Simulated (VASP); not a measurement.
Level of theory: PBE GGA, VASP's PBE PAW potentials (set 64) (plane waves; VASP).

A VASP calculation is set up with these files.

INCAR:
```
IBRION = 2   # conjugate gradients
ALGO = Normal
LMAXMIX = 4   # l cut-off of mixed one-centre charges
PREC = Accurate
EDIFFG = -0.02   # ionic stop
ENCUT = 400   # plane-wave cut-off (eV)
LWAVE = .False.
LASPH = .True.   # aspherical one-centre terms
GGA = PE   # PBE
LCHARG = .False.
EDIFF = 1E-6
LREAL = .False.
ISIF = 3   # ions, shape and volume
NELM = 100
NSW = 60   # most ionic steps
SYSTEM = AlIn3As4
ISMEAR = 1   # Methfessel-Paxton
SIGMA = 0.1   # width (eV)
```

### KPOINTS
```
K-points
0
Gamma
  5 5 5
0 0 0
```

### POSCAR
```
AlIn3As4
1
    6.0659113476     0.0000000000    -0.0000000000
   -0.0000000000     6.0659113476     0.0000000000
   -0.0000000000     0.0000000000     6.0659113476
Al As In
1 4 3
Direct
  0.0000000000   1.0000000000   0.0000000000
  0.2389726270   0.2389726270   0.2389726270
  0.7610273730   0.7610273730   0.2389726270
  0.7610273730   0.2389726270   0.7610273730
  0.2389726270   0.7610273730   0.7610273730
  0.5000000000   0.5000000000   0.0000000000
  0.5000000000   1.0000000000   0.5000000000
  0.0000000000   0.5000000000   0.5000000000
```

POTCAR, in this order: Al As In_d (PBE.64 set). Program: vasp_std.

Q: What will the output report for the number of irreducible k-points (NKPTS), largest plane-wave count, number of space-group operations, FFT grid (NGX, NGY, NGZ)?

A: 
```
Quantity                                       Value
--------------------------------------  ------------
number of irreducible k-points (NKPTS)            10
largest plane-wave count                        4069
number of space-group operations                  24
FFT grid (NGX, NGY, NGZ)                40 × 40 × 40
```
